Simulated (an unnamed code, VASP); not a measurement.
# NaP3 in two plane-wave programs, part 2 of 2

One calculation is typed for both programs; each brings its own data sets. How far apart do they land? The cell is generated by rule, not measured, and may not be a known phase. The cell is taken from a series of runs on this material, whose earlier steps may have relaxed, scaled, displaced or heated it; both programs get it as it stands.

VASP 6.6.1 and the unnamed code.

So far: Set-up; the unnamed code: relaxation of cell and atoms, PBEsol.

**3. VASP: relaxation of cell and atoms, PBEsol**

Level of this step: PBEsol; plane waves and PAW (Na_pv, P); invented cell (VASP).

The same cell, functional, mesh and smearing now go to VASP, with its own data sets.

Lines of VASP's logs that name or quote its potential files are left out.

Contents of INCAR:

```
SYSTEM = NaP3
PREC = Accurate
ENCUT = 500
EDIFF = 1E-07
NELM = 120
ISMEAR = 1
SIGMA = 0.2
LREAL = .FALSE.
ALGO = Normal
GGA = PS
NBANDS = 30
LORBIT = 11
LWAVE = .FALSE.
LCHARG = .FALSE.
ISIF = 3
IBRION = 2
NSW = 80
EDIFFG = -0.005
LASPH = .TRUE.
GGA_COMPAT = .FALSE.
NELMIN = 4
KPAR = 2
```

Contents of POSCAR:

```
NaP3
1.0
    2.9461190000      1.7009420000      5.1024750000
   -2.9461190000      1.7009420000      5.1024750000
    0.0000000000     -3.4018850000      5.1024750000
Na P
2 6
Direct
    0.8041482483      0.8041482483      0.8041480119
    0.1958517517      0.1958517517      0.1958515153
    0.6680236316      0.2252597142      0.2252594778
    0.3319763684      0.7747402858      0.7747400494
    0.7747402858      0.3319763684      0.7747400494
    0.2252597142      0.6680236316      0.2252594778
    0.7747402858      0.7747402858      0.3319761320
    0.2252597142      0.2252597142      0.6680233952
```

Contents of KPOINTS:

```
Automatic mesh
0
Gamma
9 9 9
0 0 0
```

The projector-augmented-wave data sets are Na_pv and P (PBE family, release 64).

Command:

```
$ mpirun -np 2 vasp_std
```

Numbers of over 12 decimals in the logs are rounded to 6 here.

Output:

```text
[banner, memory and clock lines left out]
running    2 mpi-ranks, on    1 nodes
 distrk:  each k-point on    1 cores,    2 groups
 distr:  one band on    1 cores,    1 groups

 POSCAR found type information on POSCAR NaP
 POSCAR found :  2 types and       8 ions
|                                                                             |
|               ----> ADVICE to this user running VASP <----                  |
|                                                                             |
|     You enforced a specific xc type in the INCAR file but a different       |
|     [... a line on the potential file left out ...]
|     I HOPE YOU KNOW WHAT YOU ARE DOING!                                     |
|                                                                             |

 LDA part: xc-table for (Slater+PW92), standard interpolation
 POSCAR, INCAR and KPOINTS ok, starting setup
 FFT: planning ... GRIDC
 FFT: planning ... GRID_SOFT
 FFT: planning ... GRID
 WAVECAR not read
 entering main loop
       N       E                     dE             d eps       ncg     rms          rms(c)
DAV:   1     0.308990403083E+03    0.30899E+03   -0.19367E+04  5108   0.137E+03
DAV:   2    -0.410975578615E+01   -0.31310E+03   -0.29939E+03  5420   0.327E+02
DAV:   3    -0.364978833155E+02   -0.32388E+02   -0.30941E+02  6664   0.104E+02
DAV:   4    -0.376618802630E+02   -0.11640E+01   -0.11511E+01  6282   0.189E+01
DAV:   5    -0.376994915095E+02   -0.37611E-01   -0.37571E-01  7054   0.374E+00    0.111E+01
DAV:   6    -0.373997264078E+02    0.29977E+00   -0.30098E-01  6552   0.315E+00    0.644E+00
DAV:   7    -0.372926249073E+02    0.10710E+00   -0.37678E-01  6834   0.310E+00    0.560E-01
DAV:   8    -0.372902668536E+02    0.23581E-02   -0.42426E-02  5820   0.123E+00    0.346E-01
DAV:   9    -0.372902898805E+02   -0.23027E-04   -0.24666E-03  6326   0.271E-01    0.189E-01
DAV:  10    -0.372902903530E+02   -0.47252E-06   -0.34841E-04  6632   0.100E-01    0.643E-02
DAV:  11    -0.372902851396E+02    0.52134E-05   -0.10719E-04  6250   0.624E-02    0.189E-02
DAV:  12    -0.372902851656E+02   -0.25943E-07   -0.10821E-05  6522   0.171E-02    0.162E-02
DAV:  13    -0.372902848489E+02    0.31663E-06   -0.14189E-06  6126   0.616E-03    0.218E-03
DAV:  14    -0.372902847577E+02    0.91227E-07   -0.16115E-07  4324   0.201E-03
   1 F= -.37290285E+02 E0= -.37291375E+02  d E =-.372903E+02
[... from here on, the cycles between the ionic steps are left out ...]
   2 F= -.37290891E+02 E0= -.37292167E+02  d E =-.606021E-03
   3 F= -.37291049E+02 E0= -.37292447E+02  d E =-.764697E-03
   4 F= -.37291461E+02 E0= -.37292959E+02  d E =-.411247E-03
   5 F= -.37291715E+02 E0= -.37293343E+02  d E =-.665555E-03
   6 F= -.37291716E+02 E0= -.37293348E+02  d E =-.666104E-03
   7 F= -.37291727E+02 E0= -.37293368E+02  d E =-.114430E-04
   8 F= -.37291734E+02 E0= -.37293382E+02  d E =-.181412E-04
   9 F= -.37291737E+02 E0= -.37293401E+02  d E =-.215459E-04
  10 F= -.37291742E+02 E0= -.37293408E+02  d E =-.537532E-05
  11 F= -.37291754E+02 E0= -.37293427E+02  d E =-.166081E-04
  12 F= -.37291755E+02 E0= -.37293442E+02  d E =-.182591E-04
  13 F= -.37291758E+02 E0= -.37293437E+02  d E =-.207838E-04
  14 F= -.37291758E+02 E0= -.37293440E+02  d E =-.208098E-04
  15 F= -.37291758E+02 E0= -.37293439E+02  d E =-.209056E-04
 curvature:  -1.54 expect dE=-0.181E-04 dE for cont linesearch -0.130E-07
 trial: gam=-0.09990 g(F)=  0.116E-04 g(S)=  0.173E-06 ort = 0.114E-05 (trialstep = 0.453E+00)
 search vector abs. value=  0.131E-04
 bond charge predicted
       N       E                     dE             d eps       ncg     rms          rms(c)
DAV:   1    -0.372917621390E+02   -0.41188E-05   -0.90746E-05  5356   0.415E-02    0.566E-03
DAV:   2    -0.372917626465E+02   -0.50752E-06   -0.68101E-06  6230   0.126E-02    0.165E-03
DAV:   3    -0.372917625691E+02    0.77368E-07   -0.20942E-07  5214   0.272E-03    0.108E-03
DAV:   4    -0.372917625217E+02    0.47372E-07   -0.61881E-08  2994   0.127E-03
  16 F= -.37291763E+02 E0= -.37293438E+02  d E =-.451179E-05
 ZBRENT: can't locate minimum, use default step
 trial-energy change:   -0.000005  1 .order   -0.000005   -0.000005   -0.000004
 step:   1.8106(harm=  2.0968)  dis= 0.00055  next Energy=   -37.291770 (dE=-0.122E-04)
 reached required accuracy - stopping structural energy minimisation
```

Hardware: 2 MPI ranks of Intel Xeon Platinum 8488C (Sapphire Rapids), shared host.

OUTCAR, selected parts (step 3):

```text
ion  position               nearest neighbor table
   1  0.804  0.804  0.804-
   2  0.196  0.196  0.196-
   3  0.668  0.225  0.225-   5 2.25   7 2.25   8 2.61   6 2.61
   4  0.332  0.775  0.775-   6 2.25   8 2.25   7 2.61   5 2.61
   5  0.775  0.332  0.775-   3 2.25   8 2.25   7 2.61   4 2.61
   6  0.225  0.668  0.225-   4 2.25   7 2.25   8 2.61   3 2.61
   7  0.775  0.775  0.332-   3 2.25   6 2.25   5 2.61   4 2.61
   8  0.225  0.225  0.668-   4 2.25   5 2.25   3 2.61   6 2.61

  LATTYP: Found a trigonal (rhomboedric) cell.
 ALAT       =     6.1325420484
 COS(alpha) =     0.5384173287

 Subroutine GETGRP returns: Found 12 space group operations
 (whereof 12 operations were pure point group operations)

The static configuration has the point symmetry D_3d.

 Found     85 irreducible k-points:

   k-points           NKPTS =     85   k-points in BZ     NKDIM =     85   number of bands    NBANDS=     30

   dimension x,y,z NGX =    48 NGY =   48 NGZ =   48
   dimension x,y,z NGXF=    96 NGYF=   96 NGZF=   96

   ENCUT  =  500.0 eV  36.75 Ry    6.06 a.u.  11.18 11.18 11.18*2*pi/ulx,y,z

   NELECT =      44.0000    total number of electrons

 k-points in reciprocal lattice and weights: Automatic mesh
   0.00000000  0.00000000  0.00000000       0.001
   0.11111111  0.00000000  0.00000000       0.008
   0.22222222 -0.00000000  0.00000000       0.008
   0.33333333 -0.00000000  0.00000000       0.008
   0.44444444 -0.00000000  0.00000000       0.008
   0.11111111  0.11111111  0.00000000       0.008
   0.22222222  0.11111111  0.00000000       0.016
   0.33333333  0.11111111  0.00000000       0.016
   0.44444444  0.11111111  0.00000000       0.016
[...]
0.44444444  0.44444444  0.44444444       0.003
  -0.44444444  0.44444444  0.44444444       0.008

 average (electrostatic) potential at core
       1 -44.6667       2 -44.6667       3 -83.7575       4 -83.7575       5 -83.7575
       6 -83.7575       7 -83.7575       8 -83.7575

 E-fermi :   5.3767

 k-point     1 :       0.0000    0.0000    0.0000
  band No.  band energies     occupation
    ...
     16       1.4346      2.00000
     17       1.7643      2.00000
     18       2.0215      2.00000
     19       2.0215      2.00000
     20       3.1586      2.00000
     21       5.7760     -0.01615
     22       6.4428     -0.00000
     23       6.4428     -0.00000
     24       6.6028     -0.00000
     25       7.5352     -0.00000
    ...

 k-point     2 :       0.1111    0.0000    0.0000
  band No.  band energies     occupation
    ...
     16       1.1496      2.00000
     17       1.7335      2.00000
     18       2.2844      2.00000
     19       2.3806      2.00000
     20       2.9074      2.00000
     21       5.8325     -0.00586
     22       5.9854     -0.00015
     23       6.2303     -0.00000
     24       6.7984     -0.00000
     25       7.2480     -0.00000
    ...

 k-point     3 :       0.2222   -0.0000    0.0000
  band No.  band energies     occupation
    ...
     17       1.7536      2.00000
     18       2.2332      2.00000
     19       2.6359      2.00000
     20       3.0319      2.00000
     21       4.8473      2.00117
     22       5.9214     -0.00081
     23       6.0788     -0.00001
     24       6.6826     -0.00000
     25       7.2148     -0.00000
     26       7.3151     -0.00000
    ...

  Total       -0.0078641     -0.0078641     -0.0016606      0.0000000      0.0000000      0.0000000
  in kB       -0.0817723     -0.0817723     -0.0172676      0.0000000      0.0000000      0.0000000
  external PRESSURE =      -0.0602707 kB  Pullay stress =       0.0000000 kB

  energy-cutoff  :      500.00
  volume of cell :      154.08
      direct lattice vectors                 reciprocal lattice vectors
     2.952434820  1.704588438  5.102702593     0.169351749  0.097775293  0.065324867
    -2.952434820  1.704588438  5.102702593    -0.169351749  0.097775293  0.065324867
     0.000000000 -3.409177878  5.102702593     0.000000000 -0.195550586  0.065324847

 POSITION                                       TOTAL-FORCE (eV/Angst)
 -----------------------------------------------------------------------------------
      0.00000      0.00000     12.30564        -0.000000      0.000000     -0.003953
      0.00000      0.00000      3.00246         0.000000     -0.000000      0.003953
      1.31620      0.75991      5.70592        -0.003620     -0.002090      0.001526
     -1.31620     -0.75991      9.60218         0.003620      0.002090     -0.001526
      1.31620     -0.75991      9.60218        -0.003620      0.002090     -0.001526
     -1.31620      0.75991      5.70592         0.003620     -0.002090      0.001526
      0.00000      1.51982      9.60218         0.000000     -0.004180     -0.001526
      0.00000     -1.51982      5.70592        -0.000000      0.004180      0.001526
 -----------------------------------------------------------------------------------
    total drift:                                0.000000     -0.001377      0.002375

  FREE ENERGIE OF THE ION-ELECTRON SYSTEM (eV)
  ---------------------------------------------------
  free  energy   TOTEN  =       -37.2917625217 eV

  energy  without entropy=      -37.2967897087  energy(sigma->0) =      -37.29343825

 reached required accuracy - stopping structural energy minimisation

 total charge
# of ion       s       p       d       tot
------------------------------------------
    1        0.058   5.980   0.000   6.038
    2        0.058   5.980   0.000   6.038
    3        1.094   1.329   0.000   2.423
    4        1.094   1.329   0.000   2.423
    5        1.094   1.329   0.000   2.423
    6        1.094   1.329   0.000   2.423
    7        1.094   1.329   0.000   2.423
    8        1.094   1.329   0.000   2.423
--------------------------------------------------
tot          6.678  19.935   0.000  26.614

[... 3 further parts left out ...]
```

CONTCAR:

```
NaP3
   1.00000000000000
     2.9524348196515313    1.7045884377483425    5.1027025925999689
    -2.9524348196515313    1.7045884377483425    5.1027025925999689
     0.0000000000000000   -3.4091778776810848    5.1027025926136602
  Na              P
     2     6
Direct
     0.8038643759679646    0.8038643759679646    0.8038641395679649
     0.1961356240320356    0.1961356240320356    0.1961353876320315
     0.6699402179863772    0.2241381110455980    0.2241378746453900
     0.3300597820136228    0.7758618889544019    0.7758616525546137
     0.7758618889544019    0.3300597820136228    0.7758616525546137
     0.2241381110455980    0.6699402179863772    0.2241378746453900
     0.7758618889546032    0.7758618889546032    0.3300595456134112
     0.2241381110453969    0.2241381110453969    0.6699399815865924
```

The run keeps the 12 symmetry operations of its start, so it cannot find a distortion of lower symmetry.

**4. Differences**

Known differences besides the potentials themselves: the data sets hold 48 valence electrons in the unnamed code (on its default PAW (the set named soft_2) files) and 44 in VASP; the cutoff is 420 eV in the unnamed code and 500 eV in VASP; the unnamed code makes its cores anew for this functional, VASP keeps those of its PBE data sets; the unnamed code adds a Pulay correction to the stress that steers its cell, VASP none. Total energies have different zeros and are not compared.

The two programs side by side:

| quantity | unnamed code | VASP | difference |
| --- | --- | --- | --- |
| volume (Å³) | 153.69 | 154.08 | -0.25 % |
| edge a after relaxation, in the typed setting (Å) | 6.135 | 6.137 | -0.03 % |

**5. Summary of results**

| Item | Value |
| --- | --- |
| difference in volume (relaxation of cell and atoms, PBEsol) | -0.25 % |

What this shows: The difference in volume is -0.25 % (relaxation of cell and atoms, PBEsol), within the 1.2 % picked in this series as the mark of a large difference, as far as the stopping tolerances let one tell. The data sets hold unlike numbers of valence electrons (48 in the unnamed code and 44 in VASP), so part of the differences may come from the potentials. Such differences can come from data sets, numerical settings and the points named under the comparisons, not from the functional's error against experiment.

[Lines on the potential files, build, host, timing and source positions are cut from VASP's logs without a mark.]

[Logs are printed without paths, hosts, clocks, repeated set-up lines and the standing remarks that a program may print on its own settings, such as how far it seeks lower states.]

[Hosts, paths, dates, database ids (printed as entryN), source tags and the programs' standing remarks are cut or masked in the printed files.]

[VASP runs that did not converge can be left out without a line of their own.]
